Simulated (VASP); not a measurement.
```
K
1.0
   -2.64000     2.64000     2.64000
    2.64000    -2.64000     2.64000
    2.64000     2.64000    -2.64000
K
1
Cartesian
  0.00000   0.00000   0.00000
```

The numbers are results of PBE GGA, VASP's PBE PAW potentials (set 64) (plane waves; VASP), not measurements. Run with 480 eV cut-off, 10×10×10 Γ-centred mesh, first-order Methfessel-Paxton smearing of 0.10 eV, potentials K_sv.

Each row applies one change to this cell, which was relaxed at other settings and keeps the small stress of the first row; at a fixed cut-off the stress holds a Pulay part, so it need not integrate to ΔE exactly. Stress is in GPa, positive when the cell is compressed. In the uniaxial and biaxial rows the stress changes less along the strained axes than along the unstrained ones, which would mean C11 < C12. Bcc potassium is stable, with C11 > C12, so this ordering is a numerical artefact, most likely of the 10×10×10 mesh at this smearing.

```csv
change,ΔE (meV/atom),σxx,σyy,σzz,"largest shear component, with its sign (GPa)",largest force (eV/Å)
none,0.0,0.00,0.00,0.00,0.00,0.000
isotropic strain of -2.0 %,…,…,…,…,…,…
biaxial strain of -2.0 % in the yz plane,1.4,0.19,0.14,0.14,0.00,0.000
isotropic strain of -1.0 %,1.0,0.12,0.12,0.12,0.00,0.000
uniaxial strain of -1.0 % along x,0.1,0.02,0.04,0.04,0.00,0.000
uniaxial strain of +0.5 % along y,0.0,-0.02,-0.01,-0.02,0.00,0.000
biaxial strain of -1.0 % in the xy plane,0.4,0.07,0.07,0.09,0.00,0.000
```

**Question.** What belongs in the gaps?

**Answer.** 
- isotropic strain of -2.0 %, ΔE (meV/atom): 3.6
- isotropic strain of -2.0 %, σxx: 0.25
- isotropic strain of -2.0 %, σyy: 0.25
- isotropic strain of -2.0 %, σzz: 0.25
- isotropic strain of -2.0 %, largest shear component, with its sign (GPa): 0.00
- isotropic strain of -2.0 %, largest force (eV/Å): 0.000

The compound is K in the bcc structure. The cell was not relaxed at this level.
